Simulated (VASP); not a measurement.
Computed with LDA (Ceperley-Alder, Perdew-Zunger), VASP's LDA PAW potentials (set 64) (plane waves; VASP).

VASP ran on this input.

**POSCAR**
```
AlSb
1
    0.0000000000     3.0700000000     3.0700000000
    3.0700000000     0.0000000000     3.0700000000
    3.0700000000     3.0700000000     0.0000000000
Al Sb
1 1
Direct
  0.0000000000   0.0000000000   0.0000000000
  0.2500000000   0.2500000000   0.2500000000
```

### KPOINTS
```
Automatic mesh
0
Gamma
7 7 7
0 0 0
```

INCAR:
```
LCHARG = .False.
LMAXMIX = 4   ! l cut-off of mixed one-centre charges
SYSTEM = AlSb
ISMEAR = 0   ! Gaussian
LWAVE = .False.
LASPH = .True.
NSW = 60   ! most ionic steps
IBRION = 2   ! conjugate gradients
PREC = Accurate
NELM = 100   ! most electronic steps
LREAL = .False.   ! projection in real space or not
ISIF = 3   ! ions, shape and volume
EDIFF = 1E-6   ! SCF stop (eV)
EDIFFG = -0.01
ALGO = Normal   ! blocked Davidson
SIGMA = 0.05   ! width (eV)
ENCUT = 400
```

POTCAR, in this order: Al Sb (LDA.64 set). Program: vasp_std.

Q: Predict the energy per atom (σ→0), volume per atom.

A: 
The energy per atom (σ→0) is -4.638 eV/atom and the volume per atom is 28.66 Å³/atom.

File OSZICAR:
```
...
   2 F= -.92767561E+01 E0= -.92767561E+01  d E =-.730272E-03
       N       E                     dE             d eps       ncg     rms          rms(c)
DAV:   1    -0.927715849681E+01   -0.40224E-03   -0.54638E-03   376   0.386E-01    0.599E-02
DAV:   2    -0.927700508604E+01    0.15341E-03   -0.28139E-04   336   0.985E-02    0.366E-02
DAV:   3    -0.927695021932E+01    0.54867E-04   -0.16798E-04   352   0.605E-02    0.972E-03
DAV:   4    -0.927694780224E+01    0.24171E-05   -0.52072E-06   328   0.158E-02    0.980E-03
DAV:   5    -0.927694698186E+01    0.82038E-06   -0.10555E-06   176   0.570E-03
   3 F= -.92769470E+01 E0= -.92769470E+01  d E =-.921113E-03
```

The compound is AlSb in the zinc blende structure. This run relaxes it. Symmetry was kept, so distortions that lower it aren't found.
